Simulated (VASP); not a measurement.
Wanted: the native input for a VASP 6.6.1 run.

```
Task                   : single point
Functional             : r2SCAN
Potentials or basis    : VASP PAW PBE potentials, release 64 (In_d, Ga_d, O)
Cutoff                 : 520 eV
k mesh                 : 12 × 12 × 12
Occupations            : gaussian, width 0.1 eV
Spin                   : no spin polarisation
Further INCAR settings : ALGO = Normal; EDIFF = 1e-06
```

The structure of InGaO lies in POSCAR:

```
InGaO                                   
1.0
    1.5769442076      0.9104491617      6.6969115205
   -1.5769442076      0.9104491617      6.6969115205
    0.0000000000     -1.8208983342      6.6969115206
  In              Ga              O             
     1     1     1
Direct
     0.7941642122409565    0.7941642122409565    0.7941642122418393
     0.2601081997662897    0.2601081997662897    0.2601081997657156
     0.9659148079927505    0.9659148079927505    0.9659148079924419
```

The cell was built by a generator and needn't be a form met in nature.

The input as run:

INCAR

```
SYSTEM = InGaO
  PREC = Accurate
  ENCUT = 520
  EDIFF = 1E-6
  ISMEAR = 0
  SIGMA = 0.1
  LREAL = .FALSE.
  LASPH = .TRUE.
  NELM = 150
  ALGO = Normal
  ISIF = 2
  LWAVE = .FALSE.
  LCHARG = .FALSE.
  METAGGA = R2SCAN
  LMIXTAU = .TRUE.
  KPAR = 4
```

KPOINTS

```
Automatic mesh
0
G
  12 12 12
  0 0 0
```

Potentials or basis: VASP PAW PBE potentials, release 64 (In_d, Ga_d, O).

Launch:

```sh
$ cat potpaw_PBE.64/In_d/POTCAR potpaw_PBE.64/Ga_d/POTCAR potpaw_PBE.64/O/POTCAR > POTCAR
$ mpirun -np 4 vasp_std > vasp.out
```

Results of the run:

The pressure is -3.2 GPa, the largest force is 0.356 eV/Å and the band gap on the k mesh is none (metal or under the smearing width).

Caveat: the PAW data sets were made with another functional, which shifts forces and pressure a little.

Run time: 16 min on 4 MPI ranks on Intel(R) Xeon(R) 6975P-C (Granite Rapids), with other jobs on the host, peak memory 0.61 GiB a rank.
